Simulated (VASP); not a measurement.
Computed with PBE GGA, VASP's PBE PAW potentials (set 64) (plane waves; VASP).

The input files of a VASP run:

### KPOINTS
```
K-points
0
gamma
4 4 1
```

POSCAR:
```
GaN(110) slab
1
    5.2405982405     0.0000000000     0.0000000000
    0.0000000000     5.5766060597     0.0000000000
    0.0000000000     0.0000000000    24.7984089904
Ga N
12 12
Direct
  0.0146962997   0.8874128971   0.6561502156
  0.5146962997   0.6125871029   0.6561502156
  0.9959562867   0.4213564299   0.6001718381
  0.4959562867   0.0786435701   0.6001718381
  0.0010534966   0.9161950123   0.5326206118
  0.5010534966   0.5838049877   0.5326206118
  0.0010534966   0.4161950123   0.4673793882
  0.5010534966   0.0838049877   0.4673793882
  0.9959562867   0.9213564299   0.3998281619
  0.4959562867   0.5786435701   0.3998281619
  0.0146962997   0.3874128971   0.3438497844
  0.5146962997   0.1125871029   0.3438497844
  0.3683069375   0.9111111637   0.6636870220
  0.8683069375   0.5888888363   0.6636870220
  0.3736377873   0.4125789130   0.5993157610
  0.8736377873   0.0874210870   0.5993157610
  0.3773491922   0.9164519008   0.5320553827
  0.8773491922   0.5835480992   0.5320553827
  0.3773491922   0.4164519008   0.4679446173
  0.8773491922   0.0835480992   0.4679446173
  0.3736377873   0.9125789130   0.4006842390
  0.8736377873   0.5874210870   0.4006842390
  0.3683069375   0.4111111637   0.3363129780
  0.8683069375   0.0888888363   0.3363129780
```

**INCAR**
```
SYSTEM = GaN(110) slab
PREC = Normal
ENCUT = 450
EDIFF = 1E-6
NELM = 100
ALGO = Normal
LREAL = Auto
LASPH = .TRUE.
ISMEAR = 0
SIGMA = 0.05
GGA = PE
LMAXMIX = 4
LWAVE = .FALSE.
LCHARG = .FALSE.
NELMIN = 4
LDIPOL = .TRUE.
IDIPOL = 3
DIPOL = 0.5 0.5 0.5
LVHAR = .TRUE.
LORBIT = 11
```

POTCAR, in this order: Ga_d N (PBE.64 set). Program: vasp_std. Read from the step before: WAVECAR.

The run wrote:

**OUTCAR**
```
 ion  position               nearest neighbor table
   1  0.015  0.887  0.656-  14 1.84  13 1.87  16 1.94
   2  0.515  0.613  0.656-  13 1.84  14 1.87  15 1.94
   3  0.996  0.421  0.600-  14 1.95  16 1.97  15 1.98  18 2.01
   4  0.496  0.079  0.600-  13 1.95  15 1.97  16 1.98  17 2.01
   5  0.001  0.916  0.533-  18 1.97  20 1.97  17 1.97  16 2.02
   6  0.501  0.584  0.533-  17 1.97  19 1.97  18 1.97  15 2.02
   7  0.001  0.416  0.467-  20 1.97  18 1.97  19 1.97  22 2.02
   8  0.501  0.084  0.467-  19 1.97  17 1.97  20 1.97  21 2.02
   9  0.996  0.921  0.400-  24 1.95  22 1.97  21 1.98  20 2.01
  10  0.496  0.579  0.400-  23 1.95  21 1.97  22 1.98  19 2.01
  11  0.015  0.387  0.344-  24 1.84  23 1.87  22 1.94
  12  0.515  0.113  0.344-  23 1.84  24 1.87  21 1.94
  13  0.368  0.911  0.664-   2 1.84   1 1.87   4 1.95
  14  0.868  0.589  0.664-   1 1.84   2 1.87   3 1.95
  15  0.374  0.413  0.599-   2 1.94   4 1.97   3 1.98   6 2.02
  16  0.874  0.087  0.599-   1 1.94   3 1.97   4 1.98   5 2.02
  17  0.377  0.916  0.532-   6 1.97   8 1.97   5 1.97   4 2.01
  18  0.877  0.584  0.532-   5 1.97   7 1.97   6 1.97   3 2.01
  19  0.377  0.416  0.468-   8 1.97   6 1.97   7 1.97  10 2.01
  20  0.877  0.084  0.468-   7 1.97   5 1.97   8 1.97   9 2.01
  21  0.374  0.913  0.401-  12 1.94  10 1.97   9 1.98   8 2.02
  22  0.874  0.587  0.401-  11 1.94   9 1.97  10 1.98   7 2.02
  23  0.368  0.411  0.336-  12 1.84  11 1.87  10 1.95
  24  0.868  0.089  0.336-  11 1.84  12 1.87   9 1.95
  LATTYP: Found a simple orthorhombic cell.
 ALAT       =     5.2405982405
 B/A-ratio  =     1.0641163096
 C/A-ratio  =     4.7319805588
 Subroutine PRICEL returns:
 Original cell was already a primitive cell.
 Subroutine GETGRP returns: Found  4 space group operations
The static configuration has the point symmetry C_1 .
 The point group associated with its full space group is C_2v.
The dynamic configuration has the point symmetry C_1 .
 Subroutine INISYM returns: Found  4 space group operations
 Subroutine IBZKPT returns following result:
 Found      9 irreducible k-points:

 Following reciprocal coordinates:
            Coordinates               Weight
  0.000000  0.000000  0.000000      1.000000
  0.250000  0.000000  0.000000      2.000000
  0.500000  0.000000  0.000000      1.000000
  0.000000  0.250000  0.000000      2.000000
  0.250000  0.250000  0.000000      4.000000
  0.500000  0.250000  0.000000      2.000000
  0.000000  0.500000  0.000000      1.000000
  0.250000  0.500000  0.000000      2.000000
  0.500000  0.500000  0.000000      1.000000
   k-points           NKPTS =      9   k-points in BZ     NKDIM =      9   number of bands    NBANDS=    129
   number of dos      NEDOS =    301   number of ions     NIONS =     24
   total plane-waves  NPLWV = 117600
   dimension x,y,z NGX =    28 NGY =   30 NGZ =  140
   dimension x,y,z NGXF=    56 NGYF=   60 NGZF=  280
   ions per type =              12  12
   PREC   = normal    normal or accurate (medium, high low for compatibility)
   ISTART =      1    job   : 0-new  1-cont  2-samecut
   ICHARG =      0    charge: 1-file 2-atom 10-const
   ISPIN  =      1    spin polarized calculation?
   LNONCOLLINEAR =      F non collinear calculations
   LSORBIT =      F    spin-orbit coupling
   INIWAV =      1    electr: 0-lowe 1-rand  2-diag
   ENCUT  =  450.0 eV  33.07 Ry    5.75 a.u.   9.06  9.65 42.89*2*pi/ulx,y,z
   NELM   =    100;   NELMIN=  4; NELMDL=  0     # of ELM steps
   EDIFF  = 0.1E-05   stopping-criterion for ELM
   LREAL  =      T    real-space projection
   NLSPLINE    = F    spline interpolate recip. space projectors
   LMAXMIX     =    4 max onsite mixed and CHGCAR
   VOSKOWN=      0    Vosko Wilk Nusair interpolation
   EDIFFG = 0.1E-04   stopping-criterion for IOM
   NSW    =      0    number of steps for IOM
   NBLOCK =      1;   KBLOCK =      1    inner block; outer block
   IBRION =     -1    ionic relax: 0-MD 1-quasi-New 2-CG
   NFREE  =      0    steps in history (QN), initial steepest desc. (CG)
...
```

**OSZICAR**
```
       N       E                     dE             d eps       ncg     rms          rms(c)
DAV:   1    -0.139904202200E+03   -0.13990E+03   -0.26003E-06  2132   0.372E-02    0.880E-04
DAV:   2    -0.139904202128E+03    0.72116E-07   -0.30071E-07  1652   0.184E-02    0.287E-04
DAV:   3    -0.139904202125E+03    0.25284E-08   -0.11536E-07  1564   0.779E-03    0.142E-04
DAV:   4    -0.139904202161E+03   -0.35525E-07   -0.25164E-07  1548   0.247E-03
   1 F= -.13990420E+03 E0= -.13990420E+03  d E =-.706095E-17
```

### OUTCAR
```
------------------------ aborting loop because EDIFF is reached ----------------------------------------
  FORCE on cell =-STRESS in cart. coord.  units (eV):
  Direction    XX          YY          ZZ          XY          YZ          ZX
  --------------------------------------------------------------------------------------
  Total       -0.0478030      2.3664638     -6.3537531      0.0000000      0.0000000      0.0000000
  in kB       -0.1056796      5.2316151    -14.0464399      0.0000000      0.0000000      0.0000000
  external PRESSURE =      -2.9735014 kB  Pullay stress =       0.0000000 kB
  volume of cell :      724.73
      direct lattice vectors                 reciprocal lattice vectors
     5.240598240  0.000000000  0.000000000     0.190817909  0.000000000  0.000000000
     0.000000000  5.576606060  0.000000000     0.000000000  0.179320538  0.000000000
     0.000000000  0.000000000 24.798408990     0.000000000  0.000000000  0.040325168
 POSITION                                       TOTAL-FORCE (eV/Angst)
 -----------------------------------------------------------------------------------
      0.07702      4.94875     16.27148         0.438594      0.304518     -0.250893
      2.69732      3.41616     16.27148         0.438594     -0.304518     -0.250893
      5.21941      2.34974     14.88331         0.008270     -0.272950      0.033344
      2.59911      0.43856     14.88331         0.008270      0.272950      0.033344
      0.00552      5.10926     13.20814        -0.093975      0.158369     -0.057776
      2.62582      3.25565     13.20814        -0.093975     -0.158369     -0.057776
      0.00552      2.32096     11.59027        -0.093975      0.158369      0.057776
      2.62582      0.46735     11.59027        -0.093975     -0.158369      0.057776
      5.21941      5.13804      9.91510         0.008270     -0.272950     -0.033344
      2.59911      3.22687      9.91510         0.008270      0.272950     -0.033344
      0.07702      2.16045      8.52693         0.438594      0.304518      0.250893
      2.69732      0.62785      8.52693         0.438594     -0.304518      0.250893
      1.93015      5.08091     16.45838        -0.340233      0.547805     -0.011314
      4.55045      3.28400     16.45838        -0.340233     -0.547805     -0.011314
      1.95809      2.30079     14.86208        -0.035728      0.001643     -0.129487
      4.57838      0.48751     14.86208        -0.035728     -0.001643     -0.129487
      1.97754      5.11069     13.19413         0.023073      0.054266      0.182540
      4.59783      3.25422     13.19413         0.023073     -0.054266      0.182540
      1.97754      2.32239     11.60428         0.023073      0.054266     -0.182540
      4.59783      0.46591     11.60428         0.023073     -0.054266     -0.182540
      1.95809      5.08909      9.93633        -0.035728      0.001643      0.129487
      4.57838      3.27582      9.93633        -0.035728     -0.001643      0.129487
      1.93015      2.29261      8.34003        -0.340233      0.547805      0.011314
      4.55045      0.49570      8.34003        -0.340233     -0.547805      0.011314
 -----------------------------------------------------------------------------------
    total drift:                                0.047750      0.000000     -0.000298
  FREE ENERGIE OF THE ION-ELECTRON SYSTEM (eV)
  ---------------------------------------------------
  free  energy   TOTEN  =      -139.9042021608 eV

  energy  without entropy=     -139.9042021608  energy(sigma->0) =     -139.90420216

 total charge

# of ion       s       p       d       tot
------------------------------------------
    1        0.855   0.854  10.152  11.861
    2        0.855   0.854  10.152  11.861
    3        0.781   0.845  10.156  11.782
    4        0.781   0.845  10.156  11.782
    5        0.782   0.845  10.152  11.779
    6        0.782   0.845  10.152  11.779
    7        0.782   0.845  10.152  11.779
    8        0.782   0.845  10.152  11.779
    9        0.781   0.845  10.156  11.782
   10        0.781   0.845  10.156  11.782
   11        0.855   0.854  10.152  11.861
   12        0.855   0.854  10.152  11.861
   13        1.251   2.437   0.000   3.688
   14        1.251   2.437   0.000   3.688
   15        1.236   2.465   0.000   3.701
   16        1.236   2.465   0.000   3.701
   17        1.233   2.473   0.000   3.706
   18        1.233   2.473   0.000   3.706
   19        1.233   2.473   0.000   3.706
   20        1.233   2.473   0.000   3.706
   21        1.236   2.465   0.000   3.701
   22        1.236   2.465   0.000   3.701
   23        1.251   2.437   0.000   3.688
   24        1.251   2.437   0.000   3.688
--------------------------------------------------
tot         24.549  39.678 121.840 186.067
```
(Selected blocks of OUTCAR.)

The run did not end as a converged relaxation.  At this cut-off the stress carries a Pulay error, which pulls relaxed volumes low.

The cell is a thin slab with vacuum, built from GaN (wurtzite): (110) face.
